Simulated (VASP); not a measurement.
Method: vdW-DF-cx, VASP's PBE PAW potentials (set 64) (plane waves; VASP).

A VASP calculation is set up with these files.

INCAR:
```
# general
SYSTEM    =  P
PREC      =  Accurate
ENCUT     =  520   # plane-wave cut-off (eV)
LREAL     =  .False.
LASPH     =  .True.   # aspherical one-centre terms
ICHARG    =  11

# electronic loop
EDIFF     =  1E-7   # SCF stop (eV)
NELM      =  100
ALGO      =  Normal   # blocked Davidson

# smearing
ISMEAR    =  0   # Gaussian
SIGMA     =  0.05   # width (eV)

# functional
GGA       =  CX
LUSE_VDW  =  .True.
AGGAC     =  0.0

# output
LWAVE     =  .False.
LCHARG    =  .False.
LORBIT    =  11   # lm-projected
```

File KPOINTS:
```
k-points along high-symmetry lines
8
Line-mode
Reciprocal
  0.000000   0.000000   0.000000 ! GAMMA
 -0.500000   0.500000   0.000000 ! Y

 -0.500000   0.500000   0.000000 ! Y
 -0.274939   0.725061   0.000000 ! C_0

  0.274939   0.274939   0.000000 ! SIGMA_0
  0.000000   0.000000   0.000000 ! GAMMA

  0.000000   0.000000   0.000000 ! GAMMA
  0.000000   0.000000   0.500000 ! Z

  0.000000   0.000000   0.500000 ! Z
  0.274939   0.274939   0.500000 ! A_0

 -0.274939   0.725061   0.500000 ! E_0
 -0.500000   0.500000   0.500000 ! T

 -0.500000   0.500000   0.500000 ! T
 -0.500000   0.500000   0.000000 ! Y

  0.000000   0.000000   0.000000 ! GAMMA
  0.000000   0.500000   0.000000 ! S

  0.000000   0.500000   0.000000 ! S
  0.000000   0.500000   0.500000 ! R

  0.000000   0.500000   0.500000 ! R
  0.000000   0.000000   0.500000 ! Z

  0.000000   0.000000   0.500000 ! Z
 -0.500000   0.500000   0.500000 ! T
```

File POSCAR:
```
P
1
    1.6653208119    -5.1595737970     0.0000000000
    1.6653208119     5.1595737970     0.0000000000
    0.0000000000     0.0000000000     4.2382439819
P
4
Direct
  0.1053079042   0.8946920958   0.9261825243
  0.3946920958   0.6053079042   0.4261825243
  0.6053079042   0.3946920958   0.5738174757
  0.8946920958   0.1053079042   0.0738174757
```

POTCAR, in this order: P (PBE.64 set). Program: vasp_std. Read from the step before: CHGCAR.

Output of the run:

File OSZICAR:
```
       N       E                     dE             d eps       ncg     rms          rms(c)
DAV:   1     0.689076377263E+02    0.68908E+02   -0.84975E+03  2464   0.121E+03
DAV:   2    -0.103953191789E+02   -0.79303E+02   -0.76590E+02  3324   0.174E+02
DAV:   3    -0.144917869489E+02   -0.40965E+01   -0.40126E+01  3326   0.412E+01
DAV:   4    -0.145490024186E+02   -0.57215E-01   -0.57154E-01  3110   0.557E+00
DAV:   5    -0.145500149311E+02   -0.10125E-02   -0.10120E-02  3406   0.667E-01
DAV:   6    -0.145500415129E+02   -0.26582E-04   -0.26579E-04  3178   0.101E-01
DAV:   7    -0.145500424427E+02   -0.92975E-06   -0.93074E-06  3432   0.155E-02
DAV:   8    -0.145500424803E+02   -0.37631E-07   -0.36762E-07  2700   0.272E-03
   1 F= -.14550042E+02 E0= -.14549768E+02  d E =-.549767E-03
```

**OUTCAR**
```
 val. band max:        7.0306676821   @ k =  -0.4357   0.5643   0.0000

 cond. band min:       7.0946884172   @ k =  -0.3571   0.3571   0.0000



 k-point     1 :       0.0000    0.0000    0.0000
  band No.  band energies     occupation
      1      -8.7938      2.00000
      2      -5.5778      2.00000
      3      -2.1719      2.00000
      4      -0.1119      2.00000
      5       2.0015      2.00000
      6       2.6128      2.00000
      7       3.0254      2.00000
      8       4.1514      2.00000
      9       4.4350      2.00000
     10       5.6435      2.00000
     11       7.9678      0.00000
     12       8.2716      0.00000
     13       8.9527      0.00000
     14      10.3249      0.00000

 k-point     2 :      -0.0714    0.0714    0.0000
  band No.  band energies     occupation
      1      -8.7809      2.00000
      2      -5.6178      2.00000
      3      -2.1643      2.00000
      4      -0.0643      2.00000
      5       2.0240      2.00000
      6       2.5515      2.00000
      7       3.0097      2.00000
      8       4.1220      2.00000
      9       4.4595      2.00000
     10       5.7368      2.00000
     11       8.0144      0.00000
     12       8.2169      0.00000
     13       9.0079      0.00000
     14      10.3090      0.00000

 k-point     3 :      -0.1429    0.1429    0.0000
  band No.  band energies     occupation
      1      -8.7435      2.00000
      2      -5.7286      2.00000
      3      -2.1427      2.00000
      4       0.0696      2.00000
      5       2.0735      2.00000
      6       2.3932      2.00000
      7       2.9681      2.00000
      8       4.0688      2.00000
      9       4.5257      2.00000
     10       5.9893      2.00000
     11       8.0955      0.00000
     12       8.1089      0.00000
     13       9.1289      0.00000
     14      10.2665      0.00000

 k-point     4 :      -0.2143    0.2143    0.0000
  band No.  band energies     occupation
      1      -8.6860      2.00000
...
```

The density is held fixed in this step, so its total energy and stress have no physical meaning.

The compound is P in the black structure. It was relaxed first. At this level its bands overlap along the path, so it comes out as a metal: the "val. band max" lies in band 11, which would be empty in an insulator with these 20 electrons, and the distance to the "cond. band min" is no band gap.
